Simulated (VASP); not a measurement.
Method: PBEsol GGA, VASP's PBE PAW potentials (set 64) (plane waves; VASP).

A VASP calculation is set up with these files.

### POSCAR
```
PtS
1
    3.4751849262     0.0000000000     0.0000000000
   -0.0000000000     3.4751849262     0.0000000000
    0.0000000000     0.0000000000     6.0660972352
Pt S
2 2
Direct
  0.5000000000   0.0000000000   0.5000000000
  0.0000000000   0.5000000000   0.0000000000
  0.0000000000   0.0000000000   0.7500000000
  0.0000000000   0.0000000000   0.2500000000
```

INCAR:
```
SYSTEM = PtS
PREC = Accurate
ENCUT = 400
EDIFF = 1E-7
NELM = 100
ALGO = Normal
LREAL = .FALSE.
LASPH = .TRUE.
ISMEAR = 0
SIGMA = 0.05
GGA = PS
LMAXMIX = 6
LWAVE = .FALSE.
LCHARG = .FALSE.
LORBIT = 11
ICHARG = 11
```

File KPOINTS:
```
k-points along high-symmetry lines
10
Line-mode
Reciprocal
  0.000000   0.000000   0.000000 ! GAMMA
  0.000000   0.500000   0.000000 ! X

  0.000000   0.500000   0.000000 ! X
  0.500000   0.500000   0.000000 ! M

  0.500000   0.500000   0.000000 ! M
  0.000000   0.000000   0.000000 ! GAMMA

  0.000000   0.000000   0.000000 ! GAMMA
  0.000000   0.000000   0.500000 ! Z

  0.000000   0.000000   0.500000 ! Z
  0.000000   0.500000   0.500000 ! R

  0.000000   0.500000   0.500000 ! R
  0.500000   0.500000   0.500000 ! A

  0.500000   0.500000   0.500000 ! A
  0.000000   0.000000   0.500000 ! Z

  0.000000   0.500000   0.000000 ! X
  0.000000   0.500000   0.500000 ! R

  0.500000   0.500000   0.000000 ! M
  0.500000   0.500000   0.500000 ! A
```

POTCAR, in this order: Pt S (PBE.64 set). Program: vasp_std. Read from the step before: CHGCAR.

The resulting files:

**OSZICAR**
```
       N       E                     dE             d eps       ncg     rms          rms(c)
DAV:   1     0.154639617254E+03    0.15464E+03   -0.13488E+04  3600   0.118E+03
DAV:   2    -0.161771065057E+02   -0.17082E+03   -0.16214E+03  4468   0.253E+02
DAV:   3    -0.238732821395E+02   -0.76962E+01   -0.75168E+01  4288   0.544E+01
DAV:   4    -0.240249473738E+02   -0.15167E+00   -0.15138E+00  4200   0.824E+00
DAV:   5    -0.240287383363E+02   -0.37910E-02   -0.37902E-02  4328   0.123E+00
DAV:   6    -0.240288484589E+02   -0.11012E-03   -0.11012E-03  4424   0.204E-01
DAV:   7    -0.240288516676E+02   -0.32087E-05   -0.32086E-05  4392   0.315E-02
DAV:   8    -0.240288517771E+02   -0.10955E-06   -0.10957E-06  3832   0.535E-03
DAV:   9    -0.240288517811E+02   -0.40422E-08   -0.40004E-08  2772   0.101E-03
   1 F= -.24028852E+02 E0= -.24028852E+02  d E =-.367973E-11
```

File OUTCAR:
```
 val. band max:        6.8305732688   @ k =   0.5000   0.5000   0.0000

 cond. band min:       7.2874635738   @ k =   0.5000   0.5000   0.0000



 k-point     1 :       0.0000    0.0000    0.0000
  band No.  band energies     occupation
      1      -8.7311      2.00000
      2      -6.4735      2.00000
      3      -2.2054      2.00000
      4       0.4054      2.00000
      5       0.4054      2.00000
      6       2.4085      2.00000
      7       3.3982      2.00000
      8       3.8497      2.00000
      9       4.0347      2.00000
     10       4.0347      2.00000
     11       4.6135      2.00000
     12       4.6135      2.00000
     13       4.6449      2.00000
     14       4.8791      2.00000
     15       4.9656      2.00000
     16       5.3698      2.00000
     17      10.3442      0.00000
     18      10.3442      0.00000
     19      10.5507      0.00000
     20      11.9599      0.00000

 k-point     2 :       0.0000    0.0556    0.0000
  band No.  band energies     occupation
      1      -8.7076      2.00000
      2      -6.4812      2.00000
      3      -2.1737      2.00000
      4       0.4124      2.00000
      5       0.4165      2.00000
      6       2.3896      2.00000
      7       3.2244      2.00000
      8       3.8539      2.00000
      9       3.9333      2.00000
     10       4.1363      2.00000
     11       4.5555      2.00000
     12       4.6156      2.00000
     13       4.6704      2.00000
     14       4.9338      2.00000
     15       5.0343      2.00000
     16       5.4186      2.00000
     17      10.1741      0.00000
     18      10.3189      0.00000
     19      10.6252      0.00000
     20      12.1042      0.00000

 k-point     3 :       0.0000    0.1111    0.0000
  band No.  band energies     occupation
      1      -8.6388      2.00000
      2      -6.5034      2.00000
      3      -2.0805      2.00000
      4       0.4329      2.00000
      5       0.4519      2.00000
      6       2.2637      2.00000
...
```

The density is held fixed in this step, so its total energy and stress have no physical meaning. Unless said otherwise, spin-orbit coupling is left out, though it shifts the bands of the heavy elements here.

The structure comes from a computed database's PtS entry (P4_2/mmc), a phase known from measurement. It was relaxed first.
